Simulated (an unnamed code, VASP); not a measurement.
# V (ladder V chain): VASP beside the unnamed code

Aim: how closely do two programs agree when they are given the same cell, functional and k mesh? Of the first pair: The structure shown is the end of the unnamed-code relaxation below.

Method: plane waves, with VASP 6.6.1 beside it; RPBE and PBEsol, in the unnamed code.

In doubt: warnings of the run leave room for a lower electronic state, so energies may not be the lowest and differences between runs may mislead.

**1. Set-up**

The cell holds 2 atoms: 2 V. Its edges and angles: a = 9.000 Å, b = 7.500 Å, c = 2.634 Å, α = 90.0°, β = 90.0°, γ = 90.0°. Vacuum lies along a and b. The structure's axis is c.

As a file:

```cif
data_structure
_symmetry_space_group_name_H-M 'P 1'
_symmetry_Int_Tables_number 1
_cell_length_a 9.0000
_cell_length_b 7.5000
_cell_length_c 2.6336
_cell_angle_alpha 90.000
_cell_angle_beta 90.000
_cell_angle_gamma 90.000
_cell_volume 177.77
loop_
_atom_site_label
_atom_site_type_symbol
_atom_site_fract_x
_atom_site_fract_y
_atom_site_fract_z
_atom_site_occupancy
V1 V 0.37033 0.50000 0.00000 1
V2 V 0.62967 0.50000 0.50000 1
```

**2. The unnamed code: relaxation, RPBE**

The unnamed code runs on its default PAW (the set named soft_2) files.

This run makes the geometry at which the two programs are then compared.

Input file input.yaml:

```yaml
crystal:
  lattice:
    - [9.0, 0.0, 0.0]
    - [0.0, 7.5, 0.0]
    - [0.0, 0.0, 2.99421]
  atoms:
    - { symbol: V, position: [0.35788, 0.5, 0.0], spin: 3.0 }
    - { symbol: V, position: [0.64212, 0.5, 0.5], spin: 3.0 }
magnetization:
  spin_polarized: true
kpoints:
  mp_grid: { grid: [1, 1, 27] }
scf:
  occupations: { method: fermi_dirac, width: 0.05 }
hamiltonian:
  xc: rpbe
relax:
  cell: { fix: [a, b, alpha, beta, gamma] }
  max_steps: 60
```

Command:

```console
$ dft run input.yaml --threads 4 --pin off --max-ram 8192MiB --backend cpu --events-out ev --progress --plain --runs-dir out
```

Numbers of over 12 decimals in the logs are rounded to 6 here.

What it wrote:

```text
Engine: dft, aarch64-unknown-linux-gnu
Pseudopotentials: kind: paw
Pseudopotential: V, paw, valence charge 13, recommended cutoff 420 eV (normal), V.paw
Functional definition: RPBE
  parameter kappa = 0.804
  parameter beta = 0.066725
  exchange = rpbe_x(kappa = kappa, mu = beta*pi^2/3)
  correlation = pbe_c(beta = beta)
Crystal: 2 atoms, lattice volume = 202.109 Å³
Basis set: ecut = 420 eV, 3901 PW (Γ), exchange–correlation on 128×108×48 points (8 copies of the dense FFT grid, shifted against one another)
Bands: 20, of which v1, the nominal top of the filled ones, is band 13 counted from 1 (12 counted from 0)
Symmetry: 8 space group operations
Space group: Pmma (ITA 51), of the structure as read, at distance tolerance 5.9e-5 Å
Magnetic group: BNS 51.289 (UNI 387), of the structure as read, at distance tolerance 5.9e-5 Å
k-points: 14 of 27
Non-local potential: V, projectors of the file, l = 0: 3, l = 1: 2, l = 2: 3, l = 3: 1
PAW form: soft (Blöchl's): semilocal exchange-correlation on the pseudo side does not see the compensation charge
PAW frozen core: V, regenerated for the run's functional, and the local potential with it (the file was generated under x = pbe(κ = 0.804, μ = 0.219515), c = pbe(β = 0.066725))
PAW one-centre angular grid: V, 590 points (default); XC on 64 Gauss nodes
Initial density: superposition of atomic densities (neutral atoms: chi_scale 0, normalization atom)
Starting moments: Σ|m| = 6 μB on 2 of 2 sites
Initial wavefunctions: pseudopotential atomic-orbital guess
Functional: x = rpbe, c = pbe(β = 0.066725)
SCF iter   1: F=—  HF=-5826.778579 eV  |F-HF|=—  |Δ(HF+E_count)|=         —  Δρ=1.78e-2 (↑1.78e-2 ↓1.39e-2)  dr2=4.69e0  dr2_m=8.44e-2  M=6.522 μB ∫|m|=6.522 μB  β_m=0.30  ethr=3.10e-3  ⟨swp⟩=5.9  Hψ=2498  notcnv=0
Mixer restart at iter 1: flushing history
preconditioner: auto → LDOS  [metal: Δε(μ)=0.019 eV  Ē_g=2.588 eV  σ=0.050 eV  W_gap=0.10  n_scr=20 (ndim 8)  ℏωp=8.3 eV  f_vac=0.525  D(μ)=9.41/eV (n_scr^D=88)]
spin=Collinear: LDOS preconditioning applied to the charge; magnetization (m = ρ↑ − ρ↓) channel mixes plain (no charge-response kernel on spin).
SCF iter   2: F=—  HF=-5826.821109 eV  |F-HF|=—  |Δ(HF+E_count)|=   4.25e-2  Δρ=1.07e-2 (↑1.07e-2 ↓8.50e-3)  dr2=1.76e0  dr2_m=4.02e-2  M=6.723 μB ∫|m|=6.723 μB  β_m=0.52  ethr=3.10e-3  ⟨swp⟩=2.1  Hψ=1063  notcnv=0  defer=21
SCF iter   3: F=—  HF=-5827.216500 eV  |F-HF|=—  |Δ(HF+E_count)|=   3.95e-1  Δρ=5.05e-3 (↑5.05e-3 ↓3.04e-3)  dr2=3.60e-2  dr2_m=1.58e-2  M=7.304 μB ∫|m|=7.304 μB  β_m=0.68  ethr=3.10e-3  ⟨swp⟩=5.4  Hψ=3950  notcnv=0
automatic band count: the SCF goes on with 24 bands, as 20 were too few: the levels above may hold too much charge
SCF iter   4: F=—  HF=-5827.381558 eV  |F-HF|=—  |Δ(HF+E_count)|=         —  Δρ=3.40e-3 (↑3.40e-3 ↓2.01e-3)  dr2=1.53e-2  dr2_m=1.19e-2  M=7.603 μB ∫|m|=7.603 μB  β_m=0.68  ethr=1.38e-4  ⟨swp⟩=3.2  Hψ=1462  notcnv=0  defer=47
Mixer restart at iter 4: flushing history
SCF iter   5: F=—  HF=-5827.404571 eV  |F-HF|=—  |Δ(HF+E_count)|=   2.30e-2  Δρ=1.40e-3 (↑1.40e-3 ↓9.65e-4)  dr2=2.89e-3  dr2_m=2.10e-3  M=7.675 μB ∫|m|=7.675 μB  β_m=0.84  ethr=5.88e-5  ⟨swp⟩=2.0  Hψ=1059  notcnv=0  defer=47
SCF iter   6: F=—  HF=-5827.414408 eV  |F-HF|=—  |Δ(HF+E_count)|=   9.84e-3  Δρ=6.88e-4 (↑6.88e-4 ↓3.65e-4)  dr2=6.37e-4  dr2_m=4.19e-4  M=7.763 μB ∫|m|=7.763 μB  β_m=0.87  ethr=1.11e-5  ⟨swp⟩=2.5  Hψ=1185  notcnv=0  defer=47
SCF iter   7: F=—  HF=-5827.415153 eV  |F-HF|=—  |Δ(HF+E_count)|=   7.45e-4  Δρ=1.63e-4 (↑1.63e-4 ↓9.67e-5)  dr2=6.23e-5  dr2_m=1.60e-5  M=7.785 μB ∫|m|=7.785 μB  β_m=0.93  ethr=2.45e-6  ⟨swp⟩=2.5  Hψ=1219  notcnv=0  defer=47
SCF iter   8: F=—  HF=-5827.415232 eV  |F-HF|=—  |Δ(HF+E_count)|=   7.87e-5  Δρ=9.02e-5 (↑9.02e-5 ↓6.24e-5)  dr2=1.91e-5  dr2_m=8.53e-6  M=7.795 μB ∫|m|=7.795 μB  β_m=0.97  ethr=2.40e-7  ⟨swp⟩=2.5  Hψ=1124  notcnv=0  defer=47
[...]
SCF 1 converged in 11 iterations: F = -5827.415240 eV  dr2 = 3.84e-8
  greatest PAW one-centre occupation: 0.999 electrons in one spin orbital (limit 2), on the V atom at site 1 (counted from 0), in its partial waves of l = 0
[...]
Basis set: ecut = 420 eV, 3511 PW (Γ), exchange–correlation on 128×108×48 points (8 copies of the dense FFT grid, shifted against one another)
[...]
preconditioner: auto → LDOS  [metal: Δε(μ)=0.015 eV  Ē_g=3.936 eV  σ=0.050 eV  W_gap=0.07  n_scr=10 (ndim 8)  ℏωp=8.8 eV  f_vac=0.591  D(μ)=4.95/eV (n_scr^D=26)]
spin=Collinear: LDOS preconditioning applied to the charge; magnetization (m = ρ↑ − ρ↓) channel mixes plain (no charge-response kernel on spin).
[...]
SCF 6 converged in 6 iterations: F = -5827.656031 eV  dr2 = 2.57e-8
relax step   6: F+E_penalty+E_count = -5827.65603132 eV  Δ(F+E_penalty+E_count) = -1.448e-3 eV  max|allowed force component| = 1.682e-3 eV/Å  Δτ_max = 0.0005 Å  P = +0.021 GPa  Ω = 177.765 Å³  energy of the carried Pulay correction = +1.976e-3 eV  fix = [a, b, alpha, beta, gamma]  reactions: a +0.261, b -0.181 GPa  (6 SCF iters, dr2 threshold 2.00e-7 eV, accepted)
Basis set: ecut = 420 eV, 3511 PW (Γ), exchange–correlation on 128×108×36 points (8 copies of the dense FFT grid, shifted against one another)
Initial wavefunctions: pseudopotential atomic-orbital guess (no wavefunctions were taken with the density)
iter 1 solved again at ethr=6.24e-7 eV; its pass at ethr=3.10e-3 eV (dr2=1.62e-4 eV) is discarded
SCF iter   1: F=—  HF=-5827.653976 eV  |F-HF|=—  |Δ(HF+E_count)|=         —  Δρ=8.79e-5 (↑8.79e-5 ↓8.07e-5)  dr2=2.08e-5  dr2_m=1.24e-6  M=6.288 μB ∫|m|=6.288 μB  β_m=0.65  ethr=6.24e-7  ⟨swp⟩=3.0  Hψ=4545  notcnv=0
preconditioner: auto → LDOS  [metal: Δε(μ)=0.021 eV  Ē_g=3.939 eV  σ=0.050 eV  W_gap=0.11  n_scr=10 (ndim 8)  ℏωp=8.8 eV  f_vac=0.591  D(μ)=5.04/eV (n_scr^D=30)]
spin=Collinear: LDOS preconditioning applied to the charge; magnetization (m = ρ↑ − ρ↓) channel mixes plain (no charge-response kernel on spin).
SCF iter   2: F=—  HF=-5827.653988 eV  |F-HF|=—  |Δ(HF+E_count)|=   1.21e-5  Δρ=5.60e-5 (↑5.60e-5 ↓3.15e-5)  dr2=9.98e-6  dr2_m=5.74e-7  M=6.287 μB ∫|m|=6.287 μB  β_m=0.59  ethr=7.99e-8  ⟨swp⟩=2.8  Hψ=1210  notcnv=0
SCF iter   3: F=—  HF=-5827.653988 eV  |F-HF|=—  |Δ(HF+E_count)|=   3.21e-7  Δρ=1.59e-5 (↑1.44e-5 ↓1.59e-5)  dr2=6.78e-7  dr2_m=2.74e-7  M=6.288 μB ∫|m|=6.288 μB  β_m=0.57  ethr=3.84e-8  ⟨swp⟩=2.2  Hψ=808  notcnv=0
SCF iter   4: F=—  HF=-5827.653988 eV  |F-HF|=—  |Δ(HF+E_count)|=   1.24e-8  Δρ=7.84e-6 (↑5.61e-6 ↓7.84e-6)  dr2=1.63e-7  dr2_m=4.44e-8  M=6.287 μB ∫|m|=6.287 μB  β_m=0.78  ethr=2.61e-9  ⟨swp⟩=2.1  Hψ=832  notcnv=0
SCF iter   5: F=—  HF=-5827.653988 eV  |F-HF|=—  |Δ(HF+E_count)|=   1.76e-7  Δρ=2.14e-6 (↑2.07e-6 ↓2.14e-6)  dr2=4.38e-8  dr2_m=2.34e-9  M=6.287 μB ∫|m|=6.287 μB  β_m=0.71  ethr=6.26e-10  ⟨swp⟩=2.2  Hψ=886  notcnv=0
SCF iter   6: F=—  HF=-5827.653988 eV  |F-HF|=—  |Δ(HF+E_count)|=   1.41e-8  Δρ=9.94e-7 (↑9.94e-7 ↓7.48e-7)  dr2=9.12e-10  dr2_m=1.05e-9  M=6.287 μB ∫|m|=6.287 μB  β_m=0.85  ethr=1.69e-10  ⟨swp⟩=2.0  Hψ=820  notcnv=0
SCF iter   7: F=—  HF=-5827.653988 eV  |F-HF|=—  |Δ(HF+E_count)|=   3.41e-9  Δρ=3.76e-7 (↑3.76e-7 ↓1.73e-7)  dr2=1.55e-10  dr2_m=7.50e-11  M=6.287 μB ∫|m|=6.287 μB  β_m=0.81  ethr=3.51e-12  ⟨swp⟩=2.6  Hψ=1156  notcnv=0
SCF iter   8: F=—  HF=-5827.653988 eV  |F-HF|=—  |Δ(HF+E_count)|=  2.73e-12  Δρ=5.85e-8 (↑5.85e-8 ↓3.15e-8)  dr2=3.97e-12  dr2_m=1.87e-12  M=6.287 μB ∫|m|=6.287 μB  β_m=0.91  ethr=1.00e-12  ⟨swp⟩=2.5  Hψ=955  notcnv=0
SCF iter   9: F=-5827.653988 eV  HF=-5827.653988 eV  |F-HF|=0.00e0  |Δ(HF+E_count)|=  3.27e-11  Δρ=1.76e-8 (↑1.76e-8 ↓9.93e-9)  dr2=3.35e-13  dr2_m=2.12e-13  M=6.287 μB ∫|m|=6.287 μB  ethr=1.00e-12  ⟨swp⟩=4.0  Hψ=2333  notcnv=0
SCF 7 converged in 9 iterations: F = -5827.653988 eV  dr2 = 3.35e-13
relax step   7: F+E_penalty+E_count = -5827.65398800 eV  Δ(F+E_penalty+E_count) = +2.043e-3 eV  max|allowed force component| = 1.453e-3 eV/Å  Δτ_max = 0.0000 Å  P = +0.022 GPa  Ω = 177.765 Å³  fix = [a, b, alpha, beta, gamma]  reactions: a +0.264, b -0.179 GPa  stress off target by 1.76e-2 GPa on what of the cell is left free  SCF on the basis re-selected at this cell (its energy is not comparable with the rows above)  (9 SCF iters)
basis re-selected at this cell: Δ(F+E_penalty+E_count) = +2.043e-3 eV, ΔP = +0.001 GPa vs the last step (what re-selecting the basis moved, of the pressure what is left beyond the Pulay correction that the steps carried, after the strain that the cell walked since its last selection, with what the two solves' SCF thresholds leave and, on support functions, any second-order correction that the steps lacked; it is no measure of the basis error at this ecutwfc). The dense FFT grid was sized anew with the basis: this SCF ran on 64×54×18 points, the steps before it on 64×54×24, so part of this shift can come from that change (see relax.cell in the input reference). [rest of the remark cut]
WARN: an SCF from antiferromagnetic starting moments (-3.00, 3.00 Bohr magnetons, atom by atom) was not made, by what the run has read of turns of its moments that order reads lower: the deck asks for what bars it, or types moments that do (magnetization.spin_polarized, in the input reference, names some of the keys), or the run goes by scf.lower_state_search: light, the default, which as a rule tries one only behind [...]
SCF converged after 9 iterations
Magnetization: 6.2870 μB (16.1435 up, 9.8565 down)
Absolute magnetization: 6.2871 μB (∫|ρ↑−ρ↓|, with the PAW one-centre terms)
Spin contamination: 0.0092 ħ² per cell (⟨S²⟩ above its minimum at these occupations)
Per-site moments (μB) at R_I (Å): [(2.236165, 1.086343), (2.236165, 1.086343)]
Free energy (F): -5827.653988 eV
Harris-Foulkes:  -5827.653988 eV  (|F-HF|=0.00e0)
Internal energy: -5827.613356 eV  (E = F + TS)
E sigma→0 (E₀):  -5827.633672 eV
Entropy (-TS):   -0.040632 eV (-20.316 meV/atom)
Fermi energy:    -0.106485 eV
--- Per-component energies (eV) ---
  E_band       = -722.804250
  E_kinetic    = 664.441472
  E_local      = -6434.247313  (includes V_loc(G=0)·N_el)
  E_nonlocal   = -79.923451
  E_hartree    = 2926.326558
  E_xc         = -254.234156
  E_vxc        = -320.644581  (∫ρ·V_xc dr)
  E_paw        = -2241.078196  (= ΣΔE_a)
  E_vpaw       = -405.084023  (= ΣTr[D̂ρ^β])
  E_aug_tail   = 0.000544  (compensation charges beyond the density's cutoff)
  E_ewald      = -408.795112
  E_core_change = -0.103703  (= ΣΔE_core)
  E_smearing   = -0.040632  (= −TS)
  E_closure    = -0.000000  (closes the sum)
  Σ components = -5827.653988   (vs F -5827.653988, Δ=0.00e0)
--- Forces (eV/Å), atoms counted from 1 ---
  atom   1  V      0.00145312    -0.00000000     0.00000000
  atom   2  V     -0.00145312     0.00000000    -0.00000000
  max |Σ_I F_I| component: 2.17e-19 eV/Å
--- Stress (GPa, compression-positive) ---
        0.263546      -0.000000       0.000000
       -0.000000      -0.179065      -0.000000
        0.000000      -0.000000      -0.017596
  P = ⅓ Tr σ = 0.0223 GPa (0.223 kbar)
--- Relaxed structure (6 steps of the walk, 6 accepted, 1 SCFs on fresh bases) ---
  F+E_penalty+E_count = -5827.65398800 eV   max|allowed force component| = 1.453e-3 eV/Å   (the final SCF, on the basis selected at the relaxed cell)
  cell:  # Å, volume = 177.7652 Å³
    - [9.0, 0, 0]
    - [0, 7.5, 0]
    - [0, 0, 2.633558]
  atoms:
    - { symbol: V, position: [0.370333, 0.5, 0] }
    - { symbol: V, position: [0.629667, 0.5, 0.5] }
```

It took 14 s on 4 threads of Arm Neoverse V2, shared host.

(Part 1 of 3 ends here.)

[Lines on the potential files, build, host, timing and source positions are cut from VASP's logs without a mark.]

[Logs are printed without paths, hosts, clocks, repeated set-up lines and the standing remarks that a program may print on its own settings, such as how far it seeks lower states.]

[Hosts, paths, dates, database ids (printed as entryN), source tags and the programs' standing remarks are cut or masked in the printed files.]

[VASP runs that did not converge can be left out without a line of their own.]
